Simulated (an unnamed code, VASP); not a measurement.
# Cross-check of ReOs (Os-Re-Re-Os stack, (100) layers) between VASP and the unnamed code, part 2 of 3

Aim: how closely do two programs agree when they are given the same cell, functional and k mesh? The cell is taken from a series of runs on this material, whose earlier steps may have relaxed, scaled, displaced or heated it; both programs get it as it stands.

VASP 6.6.1 and the unnamed code.

So far: The starting structure; VASP: zone-centre phonons, PBEsol.

## Step 2: VASP: zone-centre phonons, PBEsol (continued)

Level of this step: PBEsol; plane waves and PAW (Os, Re) (VASP).

OUTCAR, selected parts (step 2):

```text
ion  position               nearest neighbor table
   1  0.000  0.000  0.159-   3 2.59   3 2.59   3 2.59   3 2.59
   2  0.500  0.500  0.316-   4 2.59   4 2.59   4 2.59   4 2.59
   3  0.500  0.500  0.208-   1 2.59   1 2.59   1 2.59   1 2.59   4 2.84   4 2.84   4 2.84   4 2.84

  LATTYP: Found a simple tetragonal cell.
 ALAT       =     2.7094951847
 C/A-ratio  =    13.0897155021

 Subroutine GETGRP returns: Found 16 space group operations
 (whereof  8 operations were pure point group operations)

The static configuration has the point symmetry C_4v.
 The point group associated with its full space group is D_4h.

 Found     10 irreducible k-points:

   k-points           NKPTS =     10   k-points in BZ     NKDIM =     10   number of bands    NBANDS=     21

   dimension x,y,z NGX =    24 NGY =   24 NGZ =  288
   dimension x,y,z NGXF=    48 NGYF=   48 NGZF=  576

   ENCUT  =  600.0 eV  44.10 Ry    6.64 a.u.   5.41  5.41 70.84*2*pi/ulx,y,z

   NELECT =      30.0000    total number of electrons

 k-points in reciprocal lattice and weights: Automatic mesh
   0.00000000  0.00000000  0.00000000       0.028
   0.16666667  0.00000000  0.00000000       0.111
   0.33333333  0.00000000  0.00000000       0.111
   0.50000000  0.00000000  0.00000000       0.056
   0.16666667  0.16666667  0.00000000       0.111
   0.33333333  0.16666667  0.00000000       0.222
   0.50000000  0.16666667  0.00000000       0.111
   0.33333333  0.33333333  0.00000000       0.111
   0.50000000  0.33333333  0.00000000       0.111
   0.50000000  0.50000000  0.00000000       0.028

 average (electrostatic) potential at core
       1 -53.5866       2 -53.5866       3 -49.0332       4 -49.0332

  Total        0.6908016      0.6908016     -0.1645011      0.0000000      0.0000000      0.0000000
  in kB        4.2507793      4.2507793     -1.0122413      0.0000000      0.0000000      0.0000000
  external PRESSURE =       2.4964391 kB  Pullay stress =       0.0000000 kB

  energy-cutoff  :      600.00
  volume of cell :      260.37
      direct lattice vectors                 reciprocal lattice vectors
     2.709495185  0.000000000  0.000000000     0.369072440  0.000000000  0.000000000
     0.000000000  2.709495185  0.000000000     0.000000000  0.369072440  0.000000000
     0.000000000  0.000000000 35.466521122     0.000000000  0.000000000  0.028195604

 POSITION                                       TOTAL-FORCE (eV/Angst)
 -----------------------------------------------------------------------------------
      0.00000      0.00000      5.62431         0.000000     -0.000000      0.118478
      1.35475      1.35475     11.20895         0.000000      0.000000     -0.118478
      1.35475      1.35475      7.36804         0.000000     -0.000000     -0.243324
      0.00000      0.00000      9.46522         0.000000      0.000000      0.243324
 -----------------------------------------------------------------------------------
    total drift:                                0.000000     -0.000000     -0.000007

 Eigenvectors and eigenvalues of the dynamical matrix
 ----------------------------------------------------

   1 f  =    5.556429 THz    34.912074 2PiTHz  185.342524 cm-1    22.979534 meV
             X         Y         Z           dx          dy          dz
      0.000000  0.000000  5.624308    -0.000000   -0.000000    0.422509
      1.354748  1.354748 11.208952    -0.000000   -0.000000   -0.422509
      1.354748  1.354748  7.368039     0.000000    0.000000   -0.566998
      0.000000  0.000000  9.465221     0.000000    0.000000    0.566998

   2 f  =    5.035140 THz    31.636719 2PiTHz  167.954197 cm-1    20.823657 meV
             X         Y         Z           dx          dy          dz
      0.000000  0.000000  5.624308    -0.000000    0.000000    0.497380
      1.354748  1.354748 11.208952    -0.000000    0.000000    0.497380
      1.354748  1.354748  7.368039     0.000000   -0.000000   -0.502606
      0.000000  0.000000  9.465221     0.000000   -0.000000   -0.502606

   3 f  =    4.299824 THz    27.016590 2PiTHz  143.426684 cm-1    17.782634 meV
             X         Y         Z           dx          dy          dz
      0.000000  0.000000  5.624308     0.474488    0.149345    0.000000
      1.354748  1.354748 11.208952     0.474488    0.149345    0.000000
      1.354748  1.354748  7.368039    -0.479367   -0.150880   -0.000000
      0.000000  0.000000  9.465221    -0.479367   -0.150880    0.000000

   4 f  =    4.299824 THz    27.016590 2PiTHz  143.426684 cm-1    17.782634 meV
             X         Y         Z           dx          dy          dz
      0.000000  0.000000  5.624308    -0.149345    0.474488   -0.000000
      1.354748  1.354748 11.208952    -0.149345    0.474488    0.000000
      1.354748  1.354748  7.368039     0.150880   -0.479367    0.000000
      0.000000  0.000000  9.465221     0.150880   -0.479367    0.000000

   5 f  =    3.715595 THz    23.345774 2PiTHz  123.938920 cm-1    15.366461 meV
             X         Y         Z           dx          dy          dz
      0.000000  0.000000  5.624308     0.524636    0.169547   -0.000000
      1.354748  1.354748 11.208952    -0.524636   -0.169547   -0.000000
      1.354748  1.354748  7.368039    -0.421278   -0.136145    0.000000
      0.000000  0.000000  9.465221     0.421278    0.136145   -0.000000

   6 f  =    3.715595 THz    23.345774 2PiTHz  123.938920 cm-1    15.366461 meV
             X         Y         Z           dx          dy          dz
      0.000000  0.000000  5.624308     0.169547   -0.524636   -0.000000
      1.354748  1.354748 11.208952    -0.169547    0.524636    0.000000
      1.354748  1.354748  7.368039    -0.136145    0.421278   -0.000000
      0.000000  0.000000  9.465221     0.136145   -0.421278    0.000000

   7 f  =    3.027569 THz    19.022777 2PiTHz  100.988832 cm-1    12.521014 meV
             X         Y         Z           dx          dy          dz
      0.000000  0.000000  5.624308    -0.000000    0.000000   -0.566998
      1.354748  1.354748 11.208952     0.000000   -0.000000    0.566998
      1.354748  1.354748  7.368039     0.000000    0.000000   -0.422509
      0.000000  0.000000  9.465221    -0.000000   -0.000000    0.422509

   8 f  =    1.592927 THz    10.008654 2PiTHz   53.134317 cm-1     6.587813 meV
             X         Y         Z           dx          dy          dz
      0.000000  0.000000  5.624308    -0.441807    0.028587    0.000000
      1.354748  1.354748 11.208952     0.441807   -0.028587   -0.000000
      1.354748  1.354748  7.368039    -0.550202    0.035601    0.000000
      0.000000  0.000000  9.465221     0.550202   -0.035601    0.000000

   9 f  =    1.592927 THz    10.008654 2PiTHz   53.134317 cm-1     6.587813 meV
             X         Y         Z           dx          dy          dz
      0.000000  0.000000  5.624308     0.028587    0.441807    0.000000
      1.354748  1.354748 11.208952    -0.028587   -0.441807    0.000000
      1.354748  1.354748  7.368039     0.035601    0.550202    0.000000
      0.000000  0.000000  9.465221    -0.035601   -0.550202    0.000000

  10 f/i=    0.000391 THz     0.002455 2PiTHz    0.013034 cm-1     0.001616 meV
             X         Y         Z           dx          dy          dz
      0.000000  0.000000  5.624308    -0.000000    0.000000   -0.502606
      1.354748  1.354748 11.208952    -0.000000    0.000000   -0.502606
      1.354748  1.354748  7.368039    -0.000000    0.000000   -0.497380
      0.000000  0.000000  9.465221    -0.000000    0.000000   -0.497380

  11 f/i=    0.000816 THz     0.005128 2PiTHz    0.027222 cm-1     0.003375 meV
             X         Y         Z           dx          dy          dz
      0.000000  0.000000  5.624308    -0.443724   -0.235936   -0.000000
      1.354748  1.354748 11.208952    -0.443724   -0.235936   -0.000000
      1.354748  1.354748  7.368039    -0.439209   -0.233535   -0.000000
      0.000000  0.000000  9.465221    -0.439209   -0.233535   -0.000000

  12 f/i=    0.000816 THz     0.005128 2PiTHz    0.027222 cm-1     0.003375 meV
             X         Y         Z           dx          dy          dz
      0.000000  0.000000  5.624308     0.235936   -0.443724   -0.000000
      1.354748  1.354748 11.208952     0.235936   -0.443724   -0.000000
      1.354748  1.354748  7.368039     0.233535   -0.439209   -0.000000
      0.000000  0.000000  9.465221     0.233535   -0.439209   -0.000000

 ELASTIC MODULI CONTR FROM IONIC RELAXATION (kBar)
 Direction    XX          YY          ZZ          XY          YZ          ZX
 --------------------------------------------------------------------------------
 XX        -499.4768   -499.4768   -648.0598      0.0000      0.0000      0.0000
 YY        -499.4768   -499.4768   -648.0598      0.0000      0.0000      0.0000
 ZZ        -648.0598   -648.0598   -925.6511      0.0000      0.0000      0.0000
 XY           0.0000      0.0000      0.0000      0.0000      0.0000      0.0000
 YZ           0.0000      0.0000      0.0000      0.0000   -291.4417      0.0000
 ZX           0.0000      0.0000      0.0000      0.0000      0.0000   -624.8341
 --------------------------------------------------------------------------------
```

The data set Re keeps the semicore shell frozen, which is cheaper and a little less accurate.

[end of part 2 of 3]

[Lines on the potential files, build, host, timing and source positions are cut from VASP's logs without a mark.]

[Logs are printed without paths, hosts, clocks, repeated set-up lines and the standing remarks that a program may print on its own settings, such as how far it seeks lower states.]

[Hosts, paths, dates, database ids (printed as entryN), source tags and the programs' standing remarks are cut or masked in the printed files.]

[VASP runs that did not converge can be left out without a line of their own.]
